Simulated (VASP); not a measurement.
```yaml
crystal:
  lattice:
    - [3.53322, 0.00000, 0.00000]
    - [0.00000, 3.44660, 0.00000]
    - [0.00000, 0.00000, 3.55582]
  atoms:
    - { symbol: Si, position: [0.00000, 0.00000, 0.00000] }
    - { symbol: Ni, position: [0.00000, 0.50000, 0.50000] }
    - { symbol: Ni, position: [0.50000, 0.00000, 0.50000] }
    - { symbol: Ni, position: [0.50590, 0.50000, 0.00000] }
```

The base run (VASP): PBE GGA, plane waves, VASP's PBE PAW potentials (set 64). Run with 400 eV cut-off, 8×8×8 Γ-centred mesh, first-order Methfessel-Paxton smearing of 0.10 eV, potentials Si Ni.

ISYM and SYMPREC are varied, one at a time; ΔE counts from the base run. The base run took about 30 core-seconds. Costs are core time on shared hosts, one run each; read them as rough ratios.

Pressures at a finite cut-off, here 400 eV, hold a Pulay part, which wasn't tested here.

```
setting         cost over the base run  electronic steps  ΔE (meV/atom)  pressure (GPa)
--------------  ----------------------  ----------------  -------------  --------------
base run                     reference                16            0.0           -1.20
ISYM = 1          within a factor of 2                16            0.0           -1.20
SYMPREC = 1E-3    within a factor of 2                16            0.0           -1.20
ISYM = 0          within a factor of 2                16            0.0           -1.21
ISYM = -1                            ?                16            0.0               ?
```

Task: Fill in the missing entries.

Result: 
- ISYM = -1, cost over the base run: about 4 times
- ISYM = -1, pressure (GPa): -1.22

Left out are runs that failed, have no time on record or changed the cell.

The compound is Ni3Si in the L1_2 structure. The cell was not relaxed at this level, it is distorted from the ideal structure.
